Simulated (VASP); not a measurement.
# Ag31Cl32 (a cell with a defect) in VASP: single point with PBEsol

Aim: the single point of Ag31Cl32 (a cell with a defect) with PBEsol.

Everything below comes from runs of VASP 6.6.1. Logs are shortened: lines on timing, memory, paths and dates and some standing lists are left out, and cuts for length are marked.

## (1) The cell of the first run

The cell holds a defect, 63 atoms: a = 10.895 Å, b = 10.895 Å, c = 10.895 Å, α = 90.00°, β = 90.00°, γ = 90.00°.

## (2) Single point, PBEsol

File INCAR:

```
SYSTEM = Ag31Cl32
ALGO = Normal
EDIFF = 1E-6
ENCUT = 400
GGA = PS
GGA_COMPAT = .FALSE.
ISIF = 2
ISMEAR = -1
ISYM = 0
LASPH = .TRUE.
LCHARG = .FALSE.
LREAL = Auto
LWAVE = .FALSE.
NBANDS = 320
NELECT = 564.0
NELM = 120
PREC = Accurate
SIGMA = 0.05
```

File KPOINTS:

```
Automatic mesh
0
Gamma
  1 1 1
  0.25 0.25 0.25
```

File POSCAR:

```
Ag31Cl32
1.0
   10.8954980000      0.0000000000      0.0000000000
    0.0000000000     10.8954980000      0.0000000000
    0.0000000000      0.0000000000     10.8954980000
Cl Ag
32 31
Direct
    0.2473980000      0.9999060000      0.0011030000
    0.2444850000      0.9993320000      0.5013350000
    0.2431340000      0.5006070000      0.9992890000
    0.2338580000      0.4986340000      0.5006000000
    0.7527850000      0.0012740000      0.0010350000
    0.7567040000      0.0012680000      0.5003510000
    0.7559490000      0.5010680000      0.0016970000
    0.7664780000      0.5011280000      0.5013480000
    0.9995040000      0.2475720000      0.9991610000
    0.0012540000      0.2442550000      0.5001530000
    0.0004680000      0.7534830000      0.9994880000
    0.0008220000      0.7563150000      0.5004060000
    0.5006650000      0.2445730000      0.9988070000
    0.4988150000      0.2336340000      0.4988490000
    0.5006870000      0.7566430000      0.0021720000
    0.5019180000      0.7669220000      0.4992730000
    0.0001890000      0.0001290000      0.2478720000
    0.0005080000      0.0003160000      0.7539450000
    0.0008390000      0.5006700000      0.2445350000
    0.9995700000      0.5005860000      0.7558450000
    0.5005600000      0.0014860000      0.2448110000
    0.5002570000      0.9996410000      0.7565500000
    0.4979980000      0.4979750000      0.2332210000
    0.5023270000      0.5020810000      0.7674400000
    0.2489940000      0.2498180000      0.2490100000
    0.2509840000      0.2505410000      0.7507400000
    0.2503160000      0.7502540000      0.2508000000
    0.2509930000      0.7500240000      0.7496890000
    0.7504650000      0.2516410000      0.2510570000
    0.7497380000      0.2504940000      0.7490290000
    0.7503150000      0.7498380000      0.2506730000
    0.7496900000      0.7516070000      0.7505630000
    0.0002390000      0.0005790000      0.0010900000
    0.0005790000      0.0003940000      0.5011300000
    0.9993690000      0.5004960000      0.0001700000
    0.0000990000      0.5003970000      0.4998580000
    0.4998670000      0.0007890000      0.0007810000
    0.5006130000      0.0002990000      0.5011400000
    0.4990220000      0.5007550000      0.0002640000
    0.2503870000      0.2505420000      0.0001340000
    0.2529980000      0.2520640000      0.4999080000
    0.2509680000      0.7499780000      0.0001870000
    0.2547270000      0.7455600000      0.5001720000
    0.7498870000      0.2516600000      0.0000390000
    0.7474650000      0.2542730000      0.5000780000
    0.7505630000      0.7511720000      0.0006690000
    0.7488920000      0.7481550000      0.5005050000
    0.2508160000      0.0002260000      0.2520040000
    0.2505960000      0.0004440000      0.7510450000
    0.2522830000      0.5004090000      0.2531640000
    0.2541130000      0.5003760000      0.7474390000
    0.7501470000      0.0007310000      0.2509900000
    0.7503160000      0.0012620000      0.7504660000
    0.7461470000      0.5009290000      0.2547980000
    0.7486990000      0.5011350000      0.7488750000
    0.9995390000      0.2509470000      0.2497480000
    0.0005650000      0.2508400000      0.7493560000
    0.0003750000      0.7499960000      0.2499790000
    0.0002410000      0.7499730000      0.7494310000
    0.4999640000      0.2522920000      0.2517960000
    0.5003710000      0.2538240000      0.7458400000
    0.5002550000      0.7466240000      0.2532350000
    0.5000110000      0.7478730000      0.7473720000
```

Potentials or basis: VASP PAW PBE potentials, release 64 (Cl, Ag).

Launch:

```console
$ cat potpaw_PBE.64/Cl/POTCAR potpaw_PBE.64/Ag/POTCAR > POTCAR
$ mpirun -np 1 vasp_std > vasp.out
```

OUTCAR:

```text
SYSTEM = Ag31Cl32
   EDIFF = 1E-6
   ENCUT = 400
   GGA = PS
   ISIF = 2
   ISMEAR = -1
   ISYM = 0
   LASPH = .TRUE.
   LREAL = Auto
   NELECT = 564.0
   NELM = 120
   PREC = Accurate

 ion  position               nearest neighbor table
   1  0.247  1.000  0.001-  33 2.69  42 2.72  49 2.72  40 2.73  48 2.73  37 2.75
   2  0.244  0.999  0.501-  34 2.66  48 2.72  49 2.72  41 2.76  43 2.77  38 2.79
   3  0.243  0.501  0.999-  35 2.66  42 2.72  40 2.73  51 2.75  50 2.77  39 2.79
   4  0.234  0.499  0.501-  36 2.55  41 2.69  51 2.70  43 2.70  50 2.70
   5  0.753  0.001  0.001-  33 2.70  52 2.72  46 2.73  44 2.73  53 2.73  37 2.76
   6  0.757  0.001  0.500-  34 2.66  52 2.72  53 2.73  45 2.76  47 2.76  38 2.79
   7  0.756  0.501  0.002-  35 2.65  44 2.72  46 2.73  55 2.76  54 2.76  39 2.80
   8  0.766  0.501  0.501-  36 2.55  54 2.70  45 2.70  47 2.70  55 2.70
   9  1.000  0.248  0.999-  33 2.69  44 2.72  57 2.72  56 2.73  40 2.73  35 2.76
  10  0.001  0.244  0.500-  34 2.66  57 2.72  56 2.73  41 2.74  45 2.77  36 2.79
  11  0.000  0.753  0.999-  33 2.69  46 2.72  59 2.72  58 2.73  42 2.73  35 2.76
  12  0.001  0.756  0.500-  34 2.66  59 2.71  58 2.73  47 2.75  43 2.77  36 2.79
  13  0.501  0.245  0.999-  37 2.66  44 2.72  40 2.73  60 2.76  61 2.76  39 2.79
  14  0.499  0.234  0.499-  38 2.54  41 2.69  60 2.70  61 2.70  45 2.72
  15  0.501  0.757  0.002-  37 2.66  42 2.72  46 2.72  62 2.74  63 2.78  39 2.79
  16  0.502  0.767  0.499-  38 2.54  62 2.69  47 2.70  43 2.70  63 2.71
  17  0.000  0.000  0.248-  33 2.69  52 2.72  58 2.73  48 2.73  56 2.73  34 2.76
  18  0.001  0.000  0.754-  33 2.69  49 2.73  53 2.73  59 2.73  57 2.73  34 2.75
  19  0.001  0.501  0.245-  35 2.66  58 2.72  56 2.72  50 2.74  54 2.78  36 2.78
  20  1.000  0.501  0.756-  35 2.66  59 2.72  57 2.72  55 2.73  51 2.77  36 2.79
  21  0.501  0.001  0.245-  37 2.66  52 2.72  48 2.72  60 2.73  62 2.78  38 2.79
  22  0.500  1.000  0.757-  37 2.66  49 2.72  53 2.73  63 2.74  61 2.77  38 2.78
[... 39 lines left out ...]
  62  0.500  0.747  0.253-  16 2.69  23 2.72  27 2.72  31 2.72  15 2.74  21 2.78
  63  0.500  0.748  0.747-  24 2.69  16 2.71  28 2.71  32 2.72  22 2.74  15 2.78

IMPORTANT INFORMATION: All symmetrisations will be switched off!
NOSYMM: (Re-)initialisation of all symmetry stuff for point group C_1.

----------------------------------------------------------------------------------------

                                     Primitive cell

  volume of cell :    1293.4250

  direct lattice vectors                    reciprocal lattice vectors
    10.895498000  0.000000000  0.000000000     0.091781027  0.000000000  0.000000000
     0.000000000 10.895498000  0.000000000     0.000000000  0.091781027  0.000000000
     0.000000000  0.000000000 10.895498000     0.000000000  0.000000000  0.091781027

  length of vectors
    10.895498000 10.895498000 10.895498000     0.091781027  0.091781027  0.091781027

  position of ions in fractional coordinates (direct lattice)
     0.247398000  0.999906000  0.001103000
     0.244485000  0.999332000  0.501335000
     0.243134000  0.500607000  0.999289000
     0.233858000  0.498634000  0.500600000
     0.752785000  0.001274000  0.001035000
     0.756704000  0.001268000  0.500351000
[... 55 lines left out ...]
     0.500255000  0.746624000  0.253235000
     0.500011000  0.747873000  0.747372000

  ion indices of the primitive-cell ions
   primitive index   ion index
                 1           1
                 2           2
                 3           3
                 4           4
                 5           5
                 6           6
[... 55 lines left out ...]
                62          62
                63          63

----------------------------------------------------------------------------------------

 KPOINTS: Automatic mesh

Automatic generation of k-mesh.
 Grid dimensions read from file:
 generate k-points for:    1    1    1

 Generating k-lattice:

  Cartesian coordinates                     Fractional coordinates (reciprocal lattice)
     0.091781027  0.000000000  0.000000000     1.000000000  0.000000000  0.000000000
     0.000000000  0.091781027  0.000000000     0.000000000  1.000000000  0.000000000
     0.000000000  0.000000000  0.091781027     0.000000000  0.000000000  1.000000000

  Length of vectors
     0.091781027  0.091781027  0.091781027

  Shift w.r.t. Gamma in fractional coordinates (k-lattice)
     0.250000000  0.250000000  0.250000000

 Subroutine IBZKPT returns following result:
 ===========================================

 Found      4 irreducible k-points:

 Following reciprocal coordinates:
            Coordinates               Weight
  0.250000  0.250000  0.250000      2.000000
 -0.250000  0.250000  0.250000      2.000000
 -0.250000 -0.250000  0.250000      2.000000
  0.250000 -0.250000  0.250000      2.000000
   k-points           NKPTS =      4   k-points in BZ     NKDIM =      4   number of bands    NBANDS=    320
   number of dos      NEDOS =    301   number of ions     NIONS =     63
   total plane-waves  NPLWV = 373248
   dimension x,y,z NGX =    72 NGY =   72 NGZ =   72
   dimension x,y,z NGXF=   144 NGYF=  144 NGZF=  144
   ions per type =              32  31
   NGX,Y,Z   is equivalent  to a cutoff of  10.99, 10.99, 10.99 a.u.
   NGXF,Y,Z  is equivalent  to a cutoff of  21.97, 21.97, 21.97 a.u.
 SYSTEM =  Ag31Cl32
   PREC   = accura    normal or accurate (medium, high low for compatibility)
   ISTART =      0    job   : 0-new  1-cont  2-samecut
   ICHARG =      2    charge: 1-file 2-atom 10-const
   ISPIN  =      1    spin polarized calculation?
   LNONCOLLINEAR =      F non collinear calculations
   LSORBIT =      F    spin-orbit coupling
   LASPH  =      T    aspherical Exc in radial PAW
   ENCUT  =  400.0 eV  29.40 Ry    5.42 a.u.  17.77 17.77 17.77*2*pi/ulx,y,z
   NELM   =    120;   NELMIN=  2; NELMDL= -5     # of ELM steps
   EDIFF  = 0.1E-05   stopping-criterion for ELM
   LREAL  =      T    real-space projection
   EDIFFG = 0.1E-04   stopping-criterion for IOM
   NSW    =      0    number of steps for IOM
   IBRION =     -1    ionic relax: 0-MD 1-quasi-New 2-CG
   NFREE  =      0    steps in history (QN), initial steepest desc. (CG)
   ISIF   =      2    stress and relaxation
   ISYM   =      0    0-nonsym 1-usesym 2-fastsym
   POTIM  = 0.5000    time-step for ionic-motion
   TEBEG  =    0.0;   TEEND  =   0.0 temperature during run
   PSTRESS=    0.0 pullay stress
   NELECT =     564.0000    total number of electrons
   NUPDOWN=      -1.0000    fix difference up-down
   EMIN   =  10.00;   EMAX   =-10.00  energy-range for DOS
   EFERMI =   0.00;   METHOD = LEGACY
   ISMEAR =    -1;   SIGMA  =   0.05  broadening in eV -4-tet -1-fermi 0-gaus
   EFERMI_NEDOS =   21; number of points for ismear=-14 and -15
   IALGO  =     38    algorithm
   IMIX   =      4    mixing-type and parameters
     AMIX     =   0.40;   BMIX     =  1.00
     AMIX_MAG =   1.60;   BMIX_MAG =  1.00
  volume/ion in A,a.u.               =      20.53       138.55
  Fermi-wavevector in a.u.,A,eV,Ry     =   1.241426  2.345955 20.968457  1.541138
  Thomas-Fermi vector in A             =   2.375824
   LORBIT       =      0    0 simple, 1 ext, 2 COOP (PROOUT), +10 PAW based schemes
   GGA     = PS    functional components
   LHFCALC =     F    Hartree Fock is set to
   AEXX    =    0.0000 exact exchange contribution
   IVDW    =     0    specifies the selected vdW correction
   LEPSILON=     F    determine dielectric tensor
   LRPA    =     F    only Hartree local field effects (RPA)
 non-spin polarized calculation
  energy-cutoff  :      400.00
  volume of cell :     1293.43
 maximum number of plane-waves:     23502
   NGX = 35   NGY = 35   NGZ = 35

 number of electron     563.9999762 magnetization

 Free energy of the ion-electron system (eV)
  ---------------------------------------------------
  ext. energy  EPLUGINS =         0.00000000
  ---------------------------------------------------
  free energy    TOTEN  =      -194.67167123 eV

  energy without entropy =     -194.36380362  energy(sigma->0) =     -194.51773743

 E-fermi :   4.0302     XC(G=0): -10.3615

 val. band max:        3.9734124854   @ k =   0.2500   0.2500   0.2500
 cond. band min:       5.8169808663   @ k =   0.2500   0.2500   0.2500
 fundamental gap:      1.8435683809
 Fermi energy:         4.0301769826

 k-point     1 :       0.2500    0.2500    0.2500
  band No.  band energies     occupation
      1     -11.2141      2.00000
      2     -11.0637      2.00000
      3     -11.0630      2.00000
      4     -11.0389      2.00000
      5     -10.9367      2.00000
      6     -10.9361      2.00000
[... 286 lines left out ...]
    293       7.8644      0.00000
    294       7.9940      0.00000

 k-point     2 :      -0.2500    0.2500    0.2500
  band No.  band energies     occupation
      1     -11.2141      2.00000
      2     -11.0636      2.00000
      3     -11.0617      2.00000
      4     -11.0409      2.00000
      5     -10.9363      2.00000
      6     -10.9339      2.00000
[... 286 lines left out ...]
    293       7.8593      0.00000
    294       7.9949      0.00000

 k-point     3 :      -0.2500   -0.2500    0.2500
  band No.  band energies     occupation
      1     -11.2141      2.00000
      2     -11.0634      2.00000
      3     -11.0620      2.00000
      4     -11.0409      2.00000
      5     -10.9361      2.00000
      6     -10.9342      2.00000
[... 286 lines left out ...]
    293       7.8579      0.00000
    294       7.9938      0.00000

 k-point     4 :       0.2500   -0.2500    0.2500
  band No.  band energies     occupation
      1     -11.2141      2.00000
      2     -11.0634      2.00000
      3     -11.0620      2.00000
      4     -11.0409      2.00000
      5     -10.9362      2.00000
      6     -10.9341      2.00000
[... 286 lines left out ...]
    293       7.8585      0.00000
    294       7.9946      0.00000
 [bands above 294 left out]

------------------------ aborting loop because EDIFF is reached ----------------------------------------

  FORCE on cell =-STRESS in cart. coord.  units (eV):
  Direction    XX          YY          ZZ          XY          YZ          ZX
  --------------------------------------------------------------------------------------
  -------------------------------------------------------------------------------------
  Total      -15.5299757    -15.5122309    -15.5115871      0.0139017      0.0021038      0.0038325
  in kB      -19.2371221    -19.2151414    -19.2143441      0.0172201      0.0026060      0.0047474
  external PRESSURE =     -19.2222025 kB  Pullay stress =       0.0000000 kB

 VOLUME and BASIS-vectors are now :
 -----------------------------------------------------------------------------
  energy-cutoff  :      400.00
  volume of cell :     1293.43
      direct lattice vectors                 reciprocal lattice vectors
    10.895498000  0.000000000  0.000000000     0.091781027  0.000000000  0.000000000
     0.000000000 10.895498000  0.000000000     0.000000000  0.091781027  0.000000000
     0.000000000  0.000000000 10.895498000     0.000000000  0.000000000  0.091781027

 POSITION                                       TOTAL-FORCE (eV/Angst)
 -----------------------------------------------------------------------------------
      2.69552     10.89447      0.01202         0.012716     -0.002266     -0.001783
      2.66379     10.88822      5.46229         0.008311     -0.002670     -0.001925
      2.64907      5.45436     10.88775         0.011104      0.003304     -0.003458
      2.54800      5.43287      5.45429         0.019464      0.021306      0.014176
      8.20197      0.01388      0.01128        -0.007652      0.002457      0.004105
      8.24467      0.01382      5.45157        -0.010603      0.000764     -0.003796
[... 55 lines left out ...]
      5.45053      8.13484      2.75912         0.001939     -0.005310      0.009239
      5.44787      8.14845      8.14299         0.009130     -0.001513     -0.003967
 -----------------------------------------------------------------------------------
    total drift:                                0.005672      0.019719      0.010313

  FREE ENERGIE OF THE ION-ELECTRON SYSTEM (eV)
  ---------------------------------------------------
  free  energy   TOTEN  =      -194.6716712311 eV

  energy  without entropy=     -194.3638036196  energy(sigma->0) =     -194.51773743
```

Run time: 27 min. Hardware: 1 thread of Intel Xeon Platinum 8375C at 2.90GHz (Ice Lake), shared host; peak memory 1.2 GiB.

Results:

```
Free energy   : -194.6717 eV
Largest force : 0.042 eV/Å
```

Forces on the atoms (eV/Å):
```
Cl   0.013 -0.002 -0.002
Cl   0.008 -0.003 -0.002
Cl   0.011  0.003 -0.003
Cl   0.019  0.021  0.014
Cl  -0.008  0.002  0.004
Cl  -0.011  0.001 -0.004
Cl  -0.008 -0.003  0.006
Cl  -0.020 -0.011 -0.015
Cl  -0.002  0.014  0.000
Cl  -0.002  0.010  0.005
Cl   0.002 -0.013  0.003
Cl   0.004 -0.009 -0.002
Cl   0.002  0.008 -0.005
Cl   0.019  0.024  0.029
Cl  -0.005 -0.007  0.000
Cl  -0.013 -0.023 -0.009
Cl  -0.004 -0.002  0.011
Cl   0.002  0.003 -0.015
Cl  -0.003  0.003  0.007
Cl   0.007 -0.004 -0.006
Cl   0.002 -0.007  0.004
Cl  -0.001  0.001 -0.009
Cl   0.016  0.022  0.028
Cl  -0.018 -0.019 -0.033
Cl  -0.004 -0.002 -0.003
Cl   0.004  0.005  0.007
Cl   0.002  0.007 -0.001
Cl  -0.006 -0.003  0.002
Cl   0.008 -0.001 -0.003
Cl  -0.001 -0.001  0.005
Cl   0.000  0.002 -0.006
Cl   0.006  0.005  0.006
Ag  -0.002  0.000  0.000
Ag   0.002 -0.003 -0.003
Ag   0.003  0.001  0.003
Ag   0.004 -0.001  0.003
Ag   0.003 -0.004 -0.002
Ag   0.002 -0.002 -0.004
Ag   0.007 -0.001  0.002
Ag   0.013  0.011 -0.001
Ag   0.003  0.003 -0.005
Ag   0.011 -0.011  0.001
Ag   0.001  0.001  0.001
Ag  -0.016  0.011  0.000
Ag  -0.014 -0.001 -0.001
Ag  -0.015 -0.013 -0.005
Ag  -0.011 -0.001  0.007
Ag   0.009 -0.003  0.007
Ag   0.012 -0.001 -0.011
Ag   0.004 -0.009  0.005
Ag   0.003 -0.004 -0.012
Ag  -0.013  0.000  0.014
Ag  -0.014 -0.003 -0.009
Ag  -0.008 -0.002 -0.003
Ag  -0.014  0.001 -0.008
Ag   0.003  0.006  0.013
Ag  -0.001  0.011 -0.014
Ag   0.000 -0.007  0.014
Ag   0.003 -0.007 -0.009
Ag  -0.005  0.006  0.006
Ag   0.000  0.009 -0.004
Ag   0.002 -0.005  0.009
Ag   0.009 -0.002 -0.004
```

Caveat: the k points lie up to 0.58 Å⁻¹ apart; the cell carries a net charge on a neutralising background, which shifts energy and pressure; the cell is charged against a uniform background, so pressure and absolute levels hang on convention; the PAW data sets were made with another functional, which shifts forces and pressure a little.
